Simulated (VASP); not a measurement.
Input:

```
CELL_PARAMETERS angstrom
      1.79435    -3.10791     0.00000
      1.79435     3.10791     0.00000
      0.00000     0.00000     6.32305
ATOMIC_POSITIONS crystal
  Sn 0.00000 0.00000 0.00000
  S  0.33333 0.66667 0.22961
  S  0.66667 0.33333 0.77039
```

These are revTPSS meta-GGA, VASP's PBE PAW potentials (set 64) (plane waves; VASP) values and carry that method's errors. Settings: 520 eV cut-off, 7×7×4 Γ-centred mesh, Gaussian smearing of 0.050 eV, potentials Sn_d S.

Without a dispersion term in the relaxation, distances and binding between the weakly bound layers, chains or molecules are unreliable, and so is what depends on them.

The ions and cell shape at fixed volume are relaxed. What does this cell relax into?

```
CELL_PARAMETERS angstrom
      1.82720    -3.16481     0.00000
      1.82720     3.16481     0.00000
      0.00000     0.00000     6.09774
ATOMIC_POSITIONS crystal
  Sn 0.00000 0.00000 0.00000
  S  0.33333 0.66667 0.24326
  S  0.66667 0.33333 0.75674
```
Space group P-3m1 (164), at a tolerance of 0.03 Å.

How much energy does the relaxation gain?

The energy (σ→0) changes by -20.7 meV/atom, in 5 ionic steps.

The compound is SnS2 in the 1T layered structure. This cell is one point of a volume scan, at 0.94 of the reference volume. Symmetry was kept, so distortions that lower it aren't found.
